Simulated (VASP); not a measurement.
Method: PBE GGA with D4 dispersion, VASP's PBE PAW potentials (set 64) (plane waves; VASP). For the first row: Settings: 520 eV cut-off, 13×13×10 Γ-centred mesh, first-order Methfessel-Paxton smearing of 0.10 eV, potentials Fe Pt.

| system | energy (eV/atom) |
|---|---|
| FePt (L1_0) | -7.9354 |
| Fe (bcc) | -8.6020 |
| Pt (fcc) | -6.8533 |

The references are the elements' solids at the same level; no temperature or zero-point terms are added.  Spin-orbit coupling is left out; most of its effect on the energy of Pt cancels between the alloy and solid Pt.

Problem. What is the formation energy per atom of FePt?

Solution. The references average (1×(-8.6020) + 1×(-6.8533))/2 = -7.7277 eV, so the formation energy is -7.9354 − (-7.7277) = -0.208 eV/atom.
